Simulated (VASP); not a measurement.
A convergence study with VASP on FePt (L1_0): one setting is varied, all else stays as given below, so the limit is that of these other settings.

```
CELL_PARAMETERS angstrom
      2.72000     0.00000     0.00000
      0.00000     2.72000     0.00000
      0.00000     0.00000     3.71000
ATOMIC_POSITIONS crystal
  Fe 0.00000 0.00000 0.00000
  Pt 0.50000 0.50000 0.50000
```
Starting moments (μB, in the order of the record's atoms Fe Pt): 3.0 0.0.

The numbers are results of PBE GGA, VASP's PBE PAW potentials (set 64) (plane waves; VASP 6.6.1), not measurements. The tightest run used: 550 eV cut-off, 23×23×17 Γ-centred mesh, tetrahedra with Blöchl corrections, potentials Fe Pt.

```tsv
setting	E (eV/atom)	pressure (GPa)	moment (μB)	irreducible k-points
3×3×2 mesh	-7.3976	5.34	3.190	6
4×4×3 mesh	-7.4287	2.25	2.953	12
5×5×4 mesh	-7.3687	5.12	3.295	18
6×6×4 mesh	-7.4112	2.47	3.094	30
7×7×5 mesh	-7.3874	4.22	3.222	30
8×8×6 mesh	-7.4019	3.62	3.208	60
9×9×7 mesh	-7.3960	3.96	3.220	60
```

**Question.** These are the cheaper rows. Estimate the results at 23×23×17 mesh, and how far the last row shown lies from them.

**Answer.** 
```json
[
 {"quantity": "E (eV/atom)", "tightest run": "-7.3987", "last row shown is off by": "0.0027"},
 {"quantity": "pressure (GPa)", "tightest run": "4.11", "last row shown is off by": "-0.15"},
 {"quantity": "moment (μB)", "tightest run": "3.264", "last row shown is off by": "-0.044"}
]
```

The compound is FePt in the L1_0 structure. The cell was not relaxed at this level.
